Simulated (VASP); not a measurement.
A convergence study with VASP on MgI2 (atoms displaced from the space group 164 structure): a few settings are varied, all else stays as given below, so the limit is that of these other settings. The cell's lengths are 1 % over those of the tabulated start and one atom is moved, so it is off equilibrium.

```
MgI2
1.0
    2.09575    -3.62995     0.00000
    2.09575     3.62995     0.00000
    0.00000     0.00000     6.92860
Mg I
1 2
Cartesian
  0.00000   0.00000   0.00000
  2.09575   1.20998   1.67672
  2.15635  -1.20998   5.25188
```

All values below come from PBE GGA, VASP's PBE PAW potentials (set 64) (plane waves; VASP 6.6.1). The last row used: ADDGRID = .TRUE., 500 eV cut-off, 7×7×4 Γ-centred mesh, Gaussian smearing of 0.050 eV, potentials Mg I.

```
setting                                         E (eV/atom)  pressure (GPa)  largest force (eV/Å)  plane waves
----------------------------------------------  -----------  --------------  --------------------  -----------
ADDGRID = unset, ENCUT = 200, PREC = Low            -2.5681            0.30                 0.121          699
ADDGRID = unset, ENCUT = 200, PREC = Normal         -2.5681            0.30                 0.118          699
ADDGRID = .TRUE., ENCUT = 200, PREC = Normal        -2.5681            0.30                 0.117          699
ADDGRID = .TRUE., ENCUT = 200, PREC = Accurate      -2.5677            0.28                 0.117          699
ADDGRID = unset, ENCUT = 300, PREC = Low            -2.5693            0.39                 0.120         1256
ADDGRID = unset, ENCUT = 300, PREC = Normal         -2.5693            0.39                 0.117         1256
ADDGRID = .TRUE., ENCUT = 300, PREC = Normal        -2.5693            0.38                 0.117         1256
ADDGRID = .TRUE., ENCUT = 300, PREC = Accurate      -2.5693            0.39                 0.117         1256
ADDGRID = unset, ENCUT = 400, PREC = Low            -2.5693            0.39                 0.121         1930
ADDGRID = unset, ENCUT = 400, PREC = Normal         -2.5693            0.39                 0.118         1930
ADDGRID = .TRUE., ENCUT = 400, PREC = Normal        -2.5693            0.39                 0.118         1930
ADDGRID = .TRUE., ENCUT = 400, PREC = Accurate      -2.5693            0.39                 0.118         1930
ADDGRID = unset, ENCUT = 500, PREC = Low            -2.5692            0.40                 0.119         2726
ADDGRID = unset, ENCUT = 500, PREC = Normal         -2.5693            0.39                 0.118         2726
ADDGRID = .TRUE., ENCUT = 500, PREC = Normal        -2.5693            0.39                 0.118         2726
ADDGRID = .TRUE., ENCUT = 500, PREC = Accurate      -2.5693            0.39                 0.118         2726
```

Left out are rungs that failed or repeat a setting and relaxations that didn't move; long series are thinned to 24 rows.

The compound is MgI2 in the 1T layered structure. The cell was not relaxed at this level, it is distorted from the ideal structure.
